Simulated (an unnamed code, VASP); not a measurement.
# H4C3 (C wire along [100], 9 atoms a period, H-terminated): VASP beside the unnamed code, part 2 of 2

Wanted: the spread between two codes on one cell, functional and k mesh. The cell is taken from a series of runs on this material, whose earlier steps may have relaxed, scaled, displaced or heated it; both programs get it as it stands.

VASP 6.6.1 and the unnamed code.

So far: The structure; VASP: single point, PBE; the unnamed code: single point, PBE; Side by side.

## 5. VASP: single point, r2SCAN

Level of this step: r2SCAN; plane waves and PAW (C, H) (VASP).

With cell and atoms fixed, the geometry can't cause a difference; cores, projectors, grids and the points listed under the comparison can.

File INCAR:

```
SYSTEM = H4C3
PREC = Accurate
ENCUT = 580
EDIFF = 1E-06
NELM = 120
ISMEAR = -1
SIGMA = 0.05
LREAL = .FALSE.
ALGO = Normal
METAGGA = R2SCAN
LASPH = .TRUE.
NBANDS = 45
LORBIT = 11
LWAVE = .FALSE.
LCHARG = .FALSE.
ISIF = 2
GGA_COMPAT = .FALSE.
EFERMI = MIDGAP
LMIXTAU = .TRUE.
KPAR = 4
```

File POSCAR:

```
H4C3
1.0
   11.6630000000      0.0000000000      0.0000000000
    0.0000000000     11.6630000000      0.0000000000
    0.0000000000      0.0000000000      3.7403257719
C H
9 12
Direct
    0.3495301370      0.5000113440      0.0000000000
    0.5000113440      0.3495301370      0.0000000000
    0.5000113440      0.6504925510      0.0000000000
    0.6504925510      0.5000113440      0.0000000000
    0.4248441565      0.5751785315      0.2439264390
    0.5751785315      0.4248441565      0.2439264390
    0.5000113440      0.5000113440      0.5000000000
    0.4248441565      0.4248441565      0.7560735610
    0.5751785315      0.5751785315      0.7560735610
    0.2925336665      0.4446777465      0.1586158060
    0.4446777465      0.2925336665      0.1586158060
    0.5553449415      0.7074890215      0.1586158060
    0.7074890215      0.5553449415      0.1586158060
    0.3685653140      0.6314573740      0.4008336060
    0.6314573740      0.3685653140      0.4008336060
    0.3685653140      0.3685653140      0.5991663940
    0.6314573740      0.6314573740      0.5991663940
    0.2925336665      0.5553449415      0.8413841940
    0.4446777465      0.7074890215      0.8413841940
    0.5553449415      0.2925336665      0.8413841940
    0.7074890215      0.4446777465      0.8413841940
```

File KPOINTS:

```
Automatic mesh
0
Gamma
1 1 17
0 0 0
```

PAW data sets: C and H (PBE family, release 64).

Command:

```bash
mpirun -np 4 vasp_std
```

Numbers of over 12 decimals in the logs are rounded to 6 here.

The log of the run:

```text
[banner, memory and clock lines left out]
running    4 mpi-ranks, on    1 nodes
[...]
[... a notice as in an earlier step ...]

|                                                                             |
|               ----> ADVICE to this user running VASP <----                  |
|                                                                             |
|     You enforced a specific xc type in the INCAR file but a different       |
|     [... a line on the potential file left out ...]
|     I HOPE YOU KNOW WHAT YOU ARE DOING!                                     |
|                                                                             |

 LDA part: xc-table for (None), standard interpolation
 POSCAR, INCAR and KPOINTS ok, starting setup
[...]
entering main loop
       N       E                     dE             d eps       ncg     rms          rms(c)
DAV:   1     0.322665953954E+03    0.32267E+03   -0.18064E+04   810   0.876E+02
DAV:   2    -0.932927626884E+02   -0.41596E+03   -0.38680E+03  1192   0.199E+02
DAV:   3    -0.151358606722E+03   -0.58066E+02   -0.57604E+02  1092   0.774E+01
DAV:   4    -0.153037883498E+03   -0.16793E+01   -0.16745E+01  1124   0.163E+01
[...]
DAV:  30    -0.133082368743E+03   -0.91169E-05   -0.33062E-06   818   0.126E-02    0.343E-04
DAV:  31    -0.133082372095E+03   -0.33525E-05   -0.17451E-06   714   0.110E-02    0.762E-05
DAV:  32    -0.133082372905E+03   -0.80950E-06   -0.68438E-07   624   0.635E-03
   1 F= -.13308237E+03 E0= -.13308237E+03  d E =-.571024E-22
```

OUTCAR, selected parts (step 5):

```text
  Total       -1.8795274     -1.8795274     -2.1869094      0.0000000      0.0000000      0.0000000
  in kB       -5.9187400     -5.9187400     -6.8867035      0.0000000      0.0000000      0.0000000
  external PRESSURE =      -6.2413945 kB  Pullay stress =       0.0000000 kB

 POSITION                                       TOTAL-FORCE (eV/Angst)
 -----------------------------------------------------------------------------------
      4.07657      5.83163      0.00000        -0.098268     -0.000000     -0.000000
      5.83163      4.07657      0.00000         0.000000     -0.098268     -0.000000
      5.83163      7.58669      0.00000         0.000000      0.098268     -0.000000
      7.58669      5.83163      0.00000         0.098268     -0.000000     -0.000000
      4.95496      6.70831      0.91236        -0.059536      0.059536      0.074848
      6.70831      4.95496      0.91236         0.059536     -0.059536      0.074848
      5.83163      5.83163      1.87016         0.000000     -0.000000     -0.000000
      4.95496      4.95496      2.82796        -0.059536     -0.059536     -0.074848
      6.70831      6.70831      2.82796         0.059536      0.059536     -0.074848
      3.41182      5.18628      0.59327         0.123327      0.096443     -0.085926
      5.18628      3.41182      0.59327         0.096443      0.123327     -0.085926
      6.47699      8.25144      0.59327        -0.096443     -0.123327     -0.085926
      8.25144      6.47699      0.59327        -0.123327     -0.096443     -0.085926
      4.29858      7.36469      1.49925         0.110082     -0.110082     -0.098400
[...]
-----------------------------------------------------------------------------------
    total drift:                               -0.000000     -0.000000      0.000000

  FREE ENERGIE OF THE ION-ELECTRON SYSTEM (eV)
  ---------------------------------------------------
  free  energy   TOTEN  =      -133.0823729047 eV

  energy  without entropy=     -133.0823729047  energy(sigma->0) =     -133.08237290

[... 3 further parts left out ...]
[key lines of the parts left out:]
E-fermi :  -1.5875
```

## 6. The unnamed code: single point, r2SCAN

The same cell, functional, mesh and smearing now go to the unnamed code, which takes its cutoff from its data sets.

The cell is taken from a series of runs on this material, whose earlier steps may have relaxed, scaled, displaced or heated it; both programs get it as it stands.

File input.yaml:

```yaml
crystal:
  lattice:
    - [11.663, 0.0, 0.0]
    - [0.0, 11.663, 0.0]
    - [0.0, 0.0, 3.7403257719]
  atoms:
    - { symbol: C, position: [0.349530137, 0.500011344, 0.0] }
    - { symbol: C, position: [0.500011344, 0.349530137, 0.0] }
    - { symbol: C, position: [0.500011344, 0.650492551, 0.0] }
    - { symbol: C, position: [0.650492551, 0.500011344, 0.0] }
    - { symbol: H, position: [0.292533666, 0.444677746, 0.158615806] }
    - { symbol: H, position: [0.444677746, 0.292533666, 0.158615806] }
    - { symbol: H, position: [0.555344941, 0.707489021, 0.158615806] }
    - { symbol: H, position: [0.707489021, 0.555344941, 0.158615806] }
    - { symbol: C, position: [0.424844156, 0.575178531, 0.243926439] }
    - { symbol: C, position: [0.575178531, 0.424844156, 0.243926439] }
    - { symbol: H, position: [0.368565314, 0.631457374, 0.400833606] }
    - { symbol: H, position: [0.631457374, 0.368565314, 0.400833606] }
    - { symbol: C, position: [0.500011344, 0.500011344, 0.5] }
    - { symbol: H, position: [0.368565314, 0.368565314, 0.599166394] }
    - { symbol: H, position: [0.631457374, 0.631457374, 0.599166394] }
    - { symbol: C, position: [0.424844156, 0.424844156, 0.756073561] }
    - { symbol: C, position: [0.575178531, 0.575178531, 0.756073561] }
    - { symbol: H, position: [0.292533666, 0.555344941, 0.841384194] }
    - { symbol: H, position: [0.444677746, 0.707489021, 0.841384194] }
    - { symbol: H, position: [0.555344941, 0.292533666, 0.841384194] }
    - { symbol: H, position: [0.707489021, 0.444677746, 0.841384194] }
kpoints:
  mp_grid: { grid: [1, 1, 17] }
  band_path: { path: ["Γ", Z], npoints: 90 }
scf:
  occupations: { method: fermi_dirac, width: 0.05 }
hamiltonian:
  xc: r2scan
  pseudopotentials: { kind: paw, paw: { folder: soft_1 } }
```

Command:

```bash
dft run input.yaml --threads 4 --pin off --max-ram 16384MiB --backend cpu --events-out ev --progress --plain --runs-dir out
```

The log of the run:

```text
[...]
Crystal: 21 atoms, lattice volume = 508.780 Å³
Basis set: ecut = 500 eV, 12957 PW (Γ), exchange–correlation on 360×360×120 points (64 copies of the dense FFT grid, shifted against one another)
Bands: 45, of which v1, the nominal top of the filled ones, is band 24 counted from 1 (23 counted from 0)
Symmetry: 8 space group operations
[...]
k-points: 9 of 17
[...]
--- Band table (eV; the first three rows and the last of 9) ---
  k-point 0: bands = [... 20 lower, -5.9268, -4.7604, -3.6688, -3.6688, 1.3093, 2.4100, 2.4402, 2.4402, ... 17 higher]
  k-point 1: bands = [... 20 lower, -5.9206, -4.7334, -3.7203, -3.7203, 1.3534, 2.4509, 2.4728, 2.4728, ... 17 higher]
  k-point 2: bands = [... 20 lower, -5.9024, -4.6631, -3.8689, -3.8689, 1.4818, 2.5693, 2.5693, 2.5705, ... 17 higher]
  k-point 8: bands = [... 20 lower, -5.5269, -5.3155, -5.3155, -4.7731, 3.5098, 4.0506, 4.2977, 4.3746, ... 17 higher]
[key lines of the parts left out:]
SCF converged after 9 iterations
Free energy (F): -2458.513093 eV
Fermi energy:    -1.164371 eV
```

Wall time 77 s (4 threads of Arm Neoverse V1, shared host); peak memory 2.4 GiB.

## 7. Comparison

What differs besides the data sets and the points named for the pairs above, as far as they apply: VASP keeps PBE cores, the unnamed code makes them for the functional; the cutoff is 500 eV in the unnamed code and 580 eV in VASP. Total energies have different zeros and are not compared.

The two programs side by side:

```tsv
quantity	unnamed code	VASP	difference
gap on the k mesh (eV)	4.978	4.999	-0.021
```

A gap on the mesh is an upper bound, since the band edges may lie between its points.

## 8. What came out

| Property | Result |
| --- | --- |
| difference in gap on the k mesh (single point, PBE) | -0.0013 eV |
| difference in gap on the k mesh (single point, r2SCAN) | -0.021 eV |

The difference in gap on the k mesh is -0.021 eV (single point, r2SCAN), within the 0.08 eV picked in this series as the mark of a large difference. How closely two codes agree says nothing of how well the functional describes the real material.

[Lines on the potential files, build, host, timing and source positions are cut from VASP's logs without a mark.]

[Logs are printed without paths, hosts, clocks, repeated set-up lines and the standing remarks that a program may print on its own settings, such as how far it seeks lower states.]

[Hosts, paths, dates, database ids (printed as entryN), source tags and the programs' standing remarks are cut or masked in the printed files.]

[VASP runs that did not converge can be left out without a line of their own.]
